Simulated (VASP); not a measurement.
Input:

```yaml
crystal:
  lattice:
    - [3.80047, 0.00000, 0.00000]
    - [-1.90023, 3.29130, 0.00000]
    - [0.00000, 0.00000, 7.07909]
  atoms:
    - { symbol: Si, position: [0.00000, 0.00000, 0.00000] }
    - { symbol: Te, position: [0.33333, 0.66667, 0.77341] }
    - { symbol: Te, position: [0.66667, 0.33333, 0.22659] }
```
Cell charge -0.02.

Calculation: PBE GGA, VASP's PBE PAW potentials (set 64) (plane waves; VASP 6.6.1). Settings: NELECT = 16.02, 400 eV cut-off, 8×8×4 Γ-centred mesh, Gaussian smearing of 0.050 eV, potentials Si Te.

The cell is charged, with a uniform compensating background.

Which forces act on the atoms, in eV/Å?

```csv
atom,Fx,Fy,Fz
Si1,0.000,0.000,0.000
Te2,0.000,0.000,-0.235
Te3,0.000,0.000,0.235
```

Give the stress tensor in GPa (positive for a compressed cell).

```
0.56  0.00  0.00
0.00  0.56  0.00
0.00  0.00  2.07
```
The pressure is its mean diagonal, 1.06 GPa.

The structure comes from a computed database's SiTe2 entry (P-3m1); how it stands against other phases isn't given here. The cell was not relaxed at this level. The run is one of a series of settings (ISMEAR = 0, NELECT = 16.02, SIGMA = 0.05 against the base run), some of them coarse on purpose.
